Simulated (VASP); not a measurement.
Here is the system:

Ni3Si is modelled in the cubic space group Pm-3m (No. 221), the Cu3Au type structure, Pearson symbol cP4. Cell: a = b = c = 3.504 Å, α = β = γ = 90.00°. Si on 1a has 12 Ni at 2.477 Å (cuboctahedral). Ni on 3c is coordinated by 8 Ni at 2.477 Å and 4 Si at 2.477 Å (cuboctahedral). (Neighbours: up to the widest gap in distance over summed covalent radii, below 1.35, at either atom; cation-cation and far metal-metal contacts left out.)

Level of theory: PBE GGA, VASP's PBE PAW potentials (set 64) (plane waves; VASP). Run with 480 eV cut-off, 8×8×8 Γ-centred mesh, first-order Methfessel-Paxton smearing of 0.10 eV, potentials Si Ni.

Each relaxation starts from this cell, which is not quite at zero pressure: at this level it is still under 0.47 GPa, so volume changes from it are slightly smaller than from the zero-pressure cell. Other phases were not tried.

Question: The cell is relaxed at 2 GPa. What happens?

Answer: The volume per atom goes from 10.75 to 10.68 Å³ (-0.7 %), and the cell becomes a = b = c = 3.4953 Å, α = β = γ = 90.00°, space group Pm-3m.

Question: The cell is relaxed at 20 GPa. What happens?

Answer: The volume per atom goes from 10.75 to 9.97 Å³ (-7.3 %), and the cell becomes a = 3.416 Å, b = 3.416 Å, c = 3.416 Å, α = 90.00°, β = 90.00°, γ = 90.00°, space group Pm-3m.

Failed runs are left out, and for metals the shear rows, which the mesh's noise covers.

The compound is Ni3Si in the L1_2 structure. The run is not spin-polarised, so no magnetic state was tried.
